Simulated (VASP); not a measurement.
All values below come from MS2 meta-GGA, VASP's PBE PAW potentials (set 64) (plane waves; VASP 6.6.1).

VASP ran on this input.

### POSCAR
```
HgSe
1
    0.0000000000     3.0173045145     3.0173045145
    3.0173045145     0.0000000000     3.0173045145
    3.0173045145     3.0173045145     0.0000000000
Hg Se
1 1
Direct
  0.0000000000   0.0000000000   0.0000000000
  0.2500000000   0.2500000000   0.2500000000
```

### KPOINTS
```
Automatic mesh
0
Gamma
10 10 10
0 0 0
```

**INCAR**
```
! general
SYSTEM  = HgSe
PREC    = Accurate
ENCUT   = 520
LREAL   = F
LASPH   = T   ! aspherical one-centre terms

! electronic loop
EDIFF   = 1E-7   ! SCF stop (eV)
NELM    = 100
ALGO    = Normal   ! blocked Davidson
LMAXMIX = 6
LMIXTAU = T

! smearing
ISMEAR  = 1   ! Methfessel-Paxton
SIGMA   = 0.1

! functional
METAGGA = MS2

! ions
ISIF    = 2   ! forces and stress, cell fixed

! output
LWAVE   = F
LCHARG  = F
```

POTCAR, in this order: Hg Se (PBE.64 set). Program: vasp_std.

What VASP printed:

### OSZICAR
```
       N       E                     dE             d eps       ncg     rms          rms(c)
DAV:   1     0.116214617375E+03    0.11621E+03   -0.83237E+03  1246   0.120E+03
DAV:   2     0.212903026233E+01   -0.11409E+03   -0.10774E+03  1352   0.273E+02
DAV:   3    -0.261241516129E+01   -0.47414E+01   -0.47164E+01  1502   0.603E+01
DAV:   4    -0.263493240599E+01   -0.22517E-01   -0.22512E-01  1277   0.434E+00
DAV:   5    -0.263503685779E+01   -0.10445E-03   -0.10445E-03  1467   0.272E-01    0.193E+01
DAV:   6     0.150751277651E+02    0.17710E+02   -0.23833E+01  1222   0.769E+01    0.779E+00
DAV:   7     0.141317588310E+02   -0.94337E+00   -0.87734E-01  1257   0.931E+00    0.576E+00
DAV:   8     0.143703764753E+02    0.23862E+00   -0.48499E+00  1222   0.328E+01    0.691E+00
DAV:   9     0.143617379937E+02   -0.86385E-02   -0.21369E+00  1222   0.244E+01    0.139E+00
DAV:  10     0.145984413557E+02    0.23670E+00   -0.29174E-01  1222   0.808E+00    0.260E+00
DAV:  11     0.143653636249E+02   -0.23308E+00   -0.15190E-01  1222   0.601E+00    0.977E-01
DAV:  12     0.143606428145E+02   -0.47208E-02   -0.31484E-02  1262   0.238E+00    0.274E-01
DAV:  13     0.143606098416E+02   -0.32973E-04   -0.30462E-03  1317   0.618E-01    0.112E-01
DAV:  14     0.143602799907E+02   -0.32985E-03   -0.39719E-04  1287   0.196E-01    0.795E-02
DAV:  15     0.143604563535E+02    0.17636E-03   -0.15681E-04  1247   0.167E-01    0.454E-02
DAV:  16     0.143604191260E+02   -0.37228E-04   -0.20174E-04  1237   0.206E-01    0.207E-02
DAV:  17     0.143602941657E+02   -0.12496E-03   -0.75209E-05  1257   0.120E-01    0.226E-02
DAV:  18     0.143602848513E+02   -0.93144E-05   -0.43884E-06  1392   0.272E-02    0.898E-03
DAV:  19     0.143602850108E+02    0.15942E-06   -0.17982E-07  1132   0.431E-03    0.746E-03
DAV:  20     0.143602835340E+02   -0.14767E-05   -0.58102E-07  1252   0.991E-03    0.151E-03
DAV:  21     0.143602834580E+02   -0.76022E-07   -0.13504E-07   967   0.356E-03
   1 F= 0.14360283E+02 E0= 0.14360211E+02  d E =0.216489E-03
```

### OUTCAR
```
------------------------ aborting loop because EDIFF is reached ----------------------------------------
  FORCE on cell =-STRESS in cart. coord.  units (eV):
  Direction    XX          YY          ZZ          XY          YZ          ZX
  --------------------------------------------------------------------------------------
  Total        1.2312749      1.2312749      1.2312749      0.0000000      0.0000000      0.0000000
  in kB       35.9069226     35.9069226     35.9069226      0.0000000      0.0000000      0.0000000
  external PRESSURE =      35.9069226 kB  Pullay stress =       0.0000000 kB
  volume of cell :       54.94
      direct lattice vectors                 reciprocal lattice vectors
     0.000000000  3.017304515  3.017304515    -0.165710818  0.165710818  0.165710818
     3.017304515  0.000000000  3.017304515     0.165710818 -0.165710818  0.165710818
     3.017304515  3.017304515  0.000000000     0.165710818  0.165710818 -0.165710818
 POSITION                                       TOTAL-FORCE (eV/Angst)
 -----------------------------------------------------------------------------------
      0.00000      0.00000      0.00000         0.000000      0.000000      0.000000
      1.50865      1.50865      1.50865        -0.000000     -0.000000     -0.000000
 -----------------------------------------------------------------------------------
    total drift:                                0.000003      0.000003      0.000003
  FREE ENERGIE OF THE ION-ELECTRON SYSTEM (eV)
  ---------------------------------------------------
  free  energy   TOTEN  =        14.3602834580 eV

  energy  without entropy=       14.3600669693  energy(sigma->0) =       14.36021130
```
(Selected blocks of OUTCAR.)

The compound is HgSe in the zinc blende structure. This cell is one point of a volume scan, at 0.94 of the reference volume.
